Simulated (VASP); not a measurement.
MgSe (rock salt) is relaxed at rising pressure, each step from the one before. Symmetry mostly holds the structure type, and other phases were not tried. The k-mesh is the same at every pressure.

Data:

```
MgSe
1.0
    0.00000     2.69160     2.69160
    2.69160     0.00000     2.69160
    2.69160     2.69160     0.00000
Mg Se
1 1
Direct
  0.00000   0.00000   0.00000
  0.50000   0.50000   0.50000
```

Computed with LDA (Ceperley-Alder, Perdew-Zunger), VASP's LDA PAW potentials (set 64) (plane waves; VASP). Numerical set-up: 500 eV cut-off, 9×9×9 Γ-centred mesh, Gaussian smearing of 0.050 eV, potentials Mg Se.

| P (GPa) | V (Å³/atom) | H − H(0) (eV/atom) | space group | k-mesh |
|---|---|---|---|---|
| 0 | 19.50 | 0.000 | Fm-3m | 9×9×9 |
| 5 | 18.33 | 0.589 | Fm-3m | 9×9×9 |
| 10 | ___ | ___ | Fm-3m | 9×9×9 |
| 20 | 16.12 | 2.191 | Fm-3m | 9×9×9 |
| 30 | ___ | ___ | Fm-3m | 9×9×9 |
| 45 | 14.10 | 4.533 | Fm-3m | 9×9×9 |

Question: Some entries are withheld; supply them.

Answer: 
- 10, V (Å³/atom): 17.44
- 10, H − H(0) (eV/atom): 1.147
- 30, V (Å³/atom): 15.16
- 30, H − H(0) (eV/atom): 3.166

Pressures at which the relaxation failed are left out.

The compound is MgSe in the rock salt structure.
